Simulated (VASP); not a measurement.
# CaAu2 (P4/mmm) in VASP: single point with PBE

Aim: the single point of CaAu2 with PBE.

Everything below comes from runs of VASP 6.6.1. Logs are shortened: lines on timing, memory, paths and dates and some standing lists are left out, and cuts for length are marked.

## (1) The cell of the first run

It takes space group P4/mmm (No. 123, tetragonal). The conventional cell has a = 3.833 Å, b = 3.833 Å, c = 5.542 Å, α = 90.00°, β = 90.00°, γ = 90.00°. Ca (site symmetry 4/mmm) has 10 Au at 2.77 to 3.88 Å and 4 Ca at 3.83 Å within 3.9 Å. Within 3.6 Å of Au (site symmetry 4/mmm) lie 4 Au at 2.71 Å. Au (site symmetry 4/mmm) has 4 Au at 2.71 Å and 2 Ca at 2.77 Å within 3.6 Å.

The cell was generated, and may not be a known phase.

## (2) Single point, PBE

Input file INCAR:

```
PREC = Accurate
ENCUT = 500
EDIFF = 1E-6
ISMEAR = 0
SIGMA = 0.1
LREAL = False
LASPH = True
NELM = 120
ALGO = Normal
ISIF = 2
LWAVE = False
LCHARG = False
GGA = PE
NBANDS = 31
GGA_COMPAT = False
```

Input file KPOINTS:

```
Automatic mesh
0
Gamma
  4 4 4
```

Input file POSCAR:

```
CaAu2
1.0
    3.8327262726      0.0000000000      0.0000000000
    0.0000000000      3.8327262726      0.0000000000
    0.0000000000      0.0000000000      5.5420624989
Ca Au
1 2
Direct
    0.0000000000      0.0000000000      0.0000000000
    0.5000000000      0.5000000000      0.5000000000
    0.0000000000      0.0000000000      0.5000000000
```

Potentials or basis: VASP PAW PBE potentials, release 64 (Ca_sv, Au_sv_GW).

Launch:

```console
$ cat potpaw_PBE.64/Ca_sv/POTCAR potpaw_PBE.64/Au_sv_GW/POTCAR > POTCAR
$ mpirun -np 1 vasp_std > vasp.out
```

OUTCAR:

```text
PREC = Accurate
   ENCUT = 500
   EDIFF = 1E-6
   ISMEAR = 0
   LREAL = False
   LASPH = True
   NELM = 120
   ISIF = 2
   GGA = PE

 ion  position               nearest neighbor table
   1  0.000  0.000  0.000-   3 2.77   3 2.77
   2  0.500  0.500  0.500-   3 2.71   3 2.71   3 2.71   3 2.71
   3  0.000  0.000  0.500-   2 2.71   2 2.71   2 2.71   2 2.71   1 2.77   1 2.77

  LATTYP: Found a simple tetragonal cell.
 ALAT       =     3.8327262726
 C/A-ratio  =     1.4459844259

  Lattice vectors:

 A1 = (   3.8327262726,   0.0000000000,   0.0000000000)
 A2 = (   0.0000000000,   3.8327262726,   0.0000000000)
 A3 = (   0.0000000000,   0.0000000000,   5.5420624989)

Analysis of symmetry for initial positions (statically):
=====================================================================
 Subroutine PRICEL returns:
 Original cell was already a primitive cell.

 Routine SETGRP: Setting up the symmetry group for a
 simple tetragonal supercell.

 Subroutine GETGRP returns: Found 16 space group operations
 (whereof 16 operations were pure point group operations)
 out of a pool of 16 trial point group operations.

The static configuration has the point symmetry D_4h.

Analysis of symmetry for dynamics (positions and initial velocities):
=====================================================================
 Subroutine PRICEL returns:
 Original cell was already a primitive cell.

 Routine SETGRP: Setting up the symmetry group for a
 simple tetragonal supercell.

 Subroutine GETGRP returns: Found 16 space group operations
 (whereof 16 operations were pure point group operations)
 out of a pool of 16 trial point group operations.

The dynamic configuration has the point symmetry D_4h.

 Subroutine INISYM returns: Found 16 space group operations
 (whereof 16 operations are pure point group operations),
 and found     1 'primitive' translations

----------------------------------------------------------------------------------------

                                     Primitive cell

  volume of cell :      81.4117

  direct lattice vectors                    reciprocal lattice vectors
     3.832726273  0.000000000  0.000000000     0.260910884  0.000000000  0.000000000
     0.000000000  3.832726273  0.000000000     0.000000000  0.260910884  0.000000000
     0.000000000  0.000000000  5.542062499     0.000000000  0.000000000  0.180438239

  length of vectors
     3.832726273  3.832726273  5.542062499     0.260910884  0.260910884  0.180438239

  position of ions in fractional coordinates (direct lattice)
     0.000000000  0.000000000  0.000000000
     0.500000000  0.500000000  0.500000000
     0.000000000  0.000000000  0.500000000

  ion indices of the primitive-cell ions
   primitive index   ion index
                 1           1
                 2           2
                 3           3

----------------------------------------------------------------------------------------

 KPOINTS: Automatic mesh

Automatic generation of k-mesh.
 Grid dimensions read from file:
 generate k-points for:    4    4    4

 Generating k-lattice:

  Cartesian coordinates                     Fractional coordinates (reciprocal lattice)
     0.065227721  0.000000000  0.000000000     0.250000000  0.000000000  0.000000000
     0.000000000  0.065227721  0.000000000     0.000000000  0.250000000  0.000000000
     0.000000000  0.000000000  0.045109560     0.000000000  0.000000000  0.250000000

  Length of vectors
     0.065227721  0.065227721  0.045109560

  Shift w.r.t. Gamma in fractional coordinates (k-lattice)
     0.000000000  0.000000000  0.000000000

 Subroutine IBZKPT returns following result:
 ===========================================

 Found     18 irreducible k-points:

 Following reciprocal coordinates:
            Coordinates               Weight
  0.000000  0.000000  0.000000      1.000000
  0.250000  0.000000  0.000000      4.000000
  0.500000  0.000000  0.000000      2.000000
  0.250000  0.250000  0.000000      4.000000
  0.500000  0.250000  0.000000      4.000000
  0.500000  0.500000  0.000000      1.000000
[... 10 lines left out ...]
  0.500000  0.250000  0.500000      4.000000
  0.500000  0.500000  0.500000      1.000000
   k-points           NKPTS =     18   k-points in BZ     NKDIM =     18   number of bands    NBANDS=     31
   number of dos      NEDOS =    301   number of ions     NIONS =      3
   total plane-waves  NPLWV =  31360
   dimension x,y,z NGX =    28 NGY =   28 NGZ =   40
   dimension x,y,z NGXF=    56 NGYF=   56 NGZF=   80
   ions per type =               1   2
   NGX,Y,Z   is equivalent  to a cutoff of  12.15, 12.15, 12.00 a.u.
   NGXF,Y,Z  is equivalent  to a cutoff of  24.29, 24.29, 24.00 a.u.
 SYSTEM =  unknown system
   PREC   = accura    normal or accurate (medium, high low for compatibility)
   ISTART =      0    job   : 0-new  1-cont  2-samecut
   ICHARG =      2    charge: 1-file 2-atom 10-const
   ISPIN  =      1    spin polarized calculation?
   LNONCOLLINEAR =      F non collinear calculations
   LSORBIT =      F    spin-orbit coupling
   LASPH  =      T    aspherical Exc in radial PAW
   ENCUT  =  500.0 eV  36.75 Ry    6.06 a.u.   6.99  6.99 10.10*2*pi/ulx,y,z
   NELM   =    120;   NELMIN=  2; NELMDL= -5     # of ELM steps
   EDIFF  = 0.1E-05   stopping-criterion for ELM
   LREAL  =      F    real-space projection
   EDIFFG = 0.1E-04   stopping-criterion for IOM
   NSW    =      0    number of steps for IOM
   IBRION =     -1    ionic relax: 0-MD 1-quasi-New 2-CG
   NFREE  =      0    steps in history (QN), initial steepest desc. (CG)
   ISIF   =      2    stress and relaxation
   ISYM   =      2    0-nonsym 1-usesym 2-fastsym
   POTIM  = 0.5000    time-step for ionic-motion
   TEBEG  =    0.0;   TEEND  =   0.0 temperature during run
   PSTRESS=    0.0 pullay stress
   NELECT =      48.0000    total number of electrons
   NUPDOWN=      -1.0000    fix difference up-down
   EMIN   =  10.00;   EMAX   =-10.00  energy-range for DOS
   EFERMI =   0.00;   METHOD = LEGACY
   ISMEAR =     0;   SIGMA  =   0.10  broadening in eV -4-tet -1-fermi 0-gaus
   EFERMI_NEDOS =   21; number of points for ismear=-14 and -15
   IALGO  =     38    algorithm
   IMIX   =      4    mixing-type and parameters
     AMIX     =   0.40;   BMIX     =  1.00
     AMIX_MAG =   1.60;   BMIX_MAG =  1.00
  volume/ion in A,a.u.               =      27.14       183.13
  Fermi-wavevector in a.u.,A,eV,Ry     =   1.372755  2.594130 25.639569  1.884455
  Thomas-Fermi vector in A             =   2.498333
   LORBIT       =      0    0 simple, 1 ext, 2 COOP (PROOUT), +10 PAW based schemes
   GGA     = PE    functional components
   LHFCALC =     F    Hartree Fock is set to
   AEXX    =    0.0000 exact exchange contribution
   IVDW    =     0    specifies the selected vdW correction
   LEPSILON=     F    determine dielectric tensor
   LRPA    =     F    only Hartree local field effects (RPA)
 non-spin polarized calculation
 Gauss-broadening in eV      SIGMA  =   0.10
  energy-cutoff  :      500.00
  volume of cell :       81.41
 maximum number of plane-waves:      2084
 NGX is ok and might be reduce to    28
   NGX = 13   NGY = 13   NGZ = 21

 number of electron      47.9999998 magnetization

 Free energy of the ion-electron system (eV)
  ---------------------------------------------------
  ext. energy  EPLUGINS =         0.00000000
  ---------------------------------------------------
  free energy    TOTEN  =        -7.77747514 eV

  energy without entropy =       -7.76780885  energy(sigma->0) =       -7.77264199

 E-fermi :   4.5055     XC(G=0):  -9.8555

 val. band max:        4.4612177841   @ k =   0.5000   0.5000   0.5000
 cond. band min:       4.5352385466   @ k =   0.2500   0.0000   0.2500
 fundamental gap:      0.0740207625
 Fermi energy:         4.5054895608

 k-point     1 :       0.0000    0.0000    0.0000
  band No.  band energies     occupation
      1    -101.6318      2.00000
      2    -101.0749      2.00000
      3     -53.0644      2.00000
      4     -52.9003      2.00000
      5     -52.9003      2.00000
      6     -52.3889      2.00000
[... 23 lines left out ...]
     30       8.7605      0.00000
     31       8.7605      0.00000

 k-point     2 :       0.2500    0.0000    0.0000
  band No.  band energies     occupation
      1    -101.6317      2.00000
      2    -101.0750      2.00000
      3     -53.0637      2.00000
      4     -52.8909      2.00000
      5     -52.8895      2.00000
      6     -52.4019      2.00000
[... 23 lines left out ...]
     30       7.9710      0.00000
     31       9.9311      0.00000

 k-point     3 :       0.5000    0.0000    0.0000
  band No.  band energies     occupation
      1    -101.6316      2.00000
      2    -101.0751      2.00000
      3     -53.0633      2.00000
      4     -52.8811      2.00000
      5     -52.8781      2.00000
      6     -52.4154      2.00000
[... 23 lines left out ...]
     30       8.1317      0.00000
     31       8.7387      0.00000

 k-point     4 :       0.2500    0.2500    0.0000
  band No.  band energies     occupation
      1    -101.6317      2.00000
      2    -101.0750      2.00000
      3     -53.0634      2.00000
      4     -52.9060      2.00000
      5     -52.8798      2.00000
      6     -52.4136      2.00000
[... 23 lines left out ...]
     30       7.6532      0.00000
     31       8.2594      0.00000

 k-point     5 :       0.5000    0.2500    0.0000
  band No.  band energies     occupation
      1    -101.6316      2.00000
      2    -101.0751      2.00000
      3     -53.0634      2.00000
      4     -52.8969      2.00000
      5     -52.8956      2.00000
      6     -52.3983      2.00000
[... 23 lines left out ...]
     30       8.6001      0.00000
     31       8.7382      0.00000
[... 338 lines left out ...]
     30       7.4577      0.00000
     31       8.8412      0.00000

 k-point    16 :       0.2500    0.2500    0.5000
  band No.  band energies     occupation
      1    -101.6317      2.00000
      2    -101.0750      2.00000
      3     -53.0638      2.00000
      4     -52.9060      2.00000
      5     -52.8798      2.00000
      6     -52.4136      2.00000
[... 23 lines left out ...]
     30       7.9406      0.00000
     31       9.2656      0.00000

 k-point    17 :       0.5000    0.2500    0.5000
  band No.  band energies     occupation
      1    -101.6316      2.00000
      2    -101.0751      2.00000
      3     -53.0635      2.00000
      4     -52.8970      2.00000
      5     -52.8956      2.00000
      6     -52.3983      2.00000
[... 23 lines left out ...]
     30       7.5362      0.00000
     31       8.8512      0.00000

 k-point    18 :       0.5000    0.5000    0.5000
  band No.  band energies     occupation
      1    -101.6316      2.00000
      2    -101.0751      2.00000
      3     -53.0633      2.00000
      4     -52.9120      2.00000
      5     -52.9120      2.00000
      6     -52.3824      2.00000
[... 23 lines left out ...]
     30       8.1158      0.00000
     31       8.2969      0.00000

------------------------ aborting loop because EDIFF is reached ----------------------------------------

  FORCE on cell =-STRESS in cart. coord.  units (eV):
  Direction    XX          YY          ZZ          XY          YZ          ZX
  --------------------------------------------------------------------------------------
  -------------------------------------------------------------------------------------
  Total       -0.4236305     -0.4236305     -0.2418559      0.0000000      0.0000000      0.0000000
  in kB       -8.3370194     -8.3370194     -4.7597074      0.0000000      0.0000000      0.0000000
  external PRESSURE =      -7.1445820 kB  Pullay stress =       0.0000000 kB

 VOLUME and BASIS-vectors are now :
 -----------------------------------------------------------------------------
  energy-cutoff  :      500.00
  volume of cell :       81.41
      direct lattice vectors                 reciprocal lattice vectors
     3.832726273  0.000000000  0.000000000     0.260910884  0.000000000  0.000000000
     0.000000000  3.832726273  0.000000000     0.000000000  0.260910884  0.000000000
     0.000000000  0.000000000  5.542062499     0.000000000  0.000000000  0.180438239

 POSITION                                       TOTAL-FORCE (eV/Angst)
 -----------------------------------------------------------------------------------
      0.00000      0.00000      0.00000         0.000000      0.000000      0.000000
      1.91636      1.91636      2.77103         0.000000      0.000000      0.000000
      0.00000      0.00000      2.77103         0.000000      0.000000      0.000000
 -----------------------------------------------------------------------------------
    total drift:                               -0.000000      0.000000      0.000000

  FREE ENERGIE OF THE ION-ELECTRON SYSTEM (eV)
  ---------------------------------------------------
  free  energy   TOTEN  =        -7.7774751362 eV

  energy  without entropy=       -7.7678088468  energy(sigma->0) =       -7.77264199
```

It took 74 s on 1 thread of Intel Xeon Platinum 8175M at 2.50GHz (Skylake/Cascade Lake), shared host; peak memory 0.2 GiB.

Results:

- Free energy: -7.7775 eV
- Pressure: -0.7 GPa
- Band gap on the k mesh: zero (bands 24 and 25 overlap by 0.91 eV)

Caveat: the k points lie up to 0.41 Å⁻¹ apart, too coarse for converged energies and pressures of a metal; spin-orbit coupling is left out, which moves the levels of the heavy elements.

The gap in the log of VASP goes by the Fermi energy; the results here count the filled bands.